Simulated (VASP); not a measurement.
```yaml
crystal:
  lattice:
    - [3.75000, 0.00000, 0.00000]
    - [0.00000, 3.75000, 0.00000]
    - [0.00000, 0.00000, 3.75000]
  atoms:
    - { symbol: Cu, position: [0.00000, 0.50000, 0.50000] }
    - { symbol: Cu, position: [0.50000, 0.00000, 0.50000] }
    - { symbol: Cu, position: [0.50000, 0.50000, 0.00000] }
    - { symbol: Au, position: [0.00000, 0.00000, 0.00000] }
```

Calculation: PBE GGA + U (Dudarev), VASP's PBE PAW potentials (set 64) (plane waves; VASP 6.6.1). Numerical set-up: 400 eV cut-off, 7×7×7 Γ-centred mesh, first-order Methfessel-Paxton smearing of 0.10 eV, potentials Cu Au, U − J: Cu 1.00 eV.

Problem. Give the stress tensor in GPa (positive for a compressed cell).

Solution. 
```
2.94  0.00  0.00
0.00  2.94  0.00
0.00  0.00  2.94
```
The pressure is its mean diagonal, 2.94 GPa.

The compound is Cu3Au in the L1_2 structure. The cell was not relaxed at this level. The run is one of a series of settings (LDAU = .TRUE., LDAUJ = 0 0, LDAUL = 2 -1, LDAUTYPE = 2, LDAUU = 1.0 0 against the base run), some of them coarse on purpose.
